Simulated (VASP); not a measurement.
A convergence study with VASP on AlAs (zinc blende): one setting is varied, all else stays as given below, so the limit is that of these other settings.

```xyz
2
Lattice="0.0000 2.8300 2.8300 2.8300 0.0000 2.8300 2.8300 2.8300 0.0000" Properties=species:S:1:pos:R:3 pbc="T T T"
Al     0.0000     0.0000     0.0000
As     1.4150     1.4150     1.4150
```

Level of theory: PBE GGA, VASP's PBE PAW potentials (set 64) (plane waves; VASP). The tightest run used: 550 eV cut-off, 13×13×13 Monkhorst-Pack mesh, Gaussian smearing of 0.050 eV, potentials Al As.

| setting | E (eV/atom) | pressure (GPa) | irreducible k-points |
|---|---|---|---|
| 1×1×1 mesh | 2.4744 | 31.46 | 1 |
| 2×2×2 mesh | -4.6333 | 3.14 | 2 |
| 3×3×3 mesh | -4.4714 | 3.95 | 4 |
| 4×4×4 mesh | -4.6867 | 2.81 | 10 |
| 5×5×5 mesh | -4.6693 | 2.88 | 10 |
| 6×6×6 mesh | -4.6874 | 2.81 | 28 |

Task: These are the cheaper rows. Estimate the results at 13×13×13 mesh, and how far the last row shown lies from them.

Result: 
| quantity | tightest run | last row shown is off by |
|---|---|---|
| E (eV/atom) | -4.6874 | 0.0000 |
| pressure (GPa) | 2.81 | 0.00 |

Left out are rungs that failed or repeat a setting and relaxations that didn't move; long series are thinned to 24 rows.

The compound is AlAs in the zinc blende structure. The cell was not relaxed at this level.
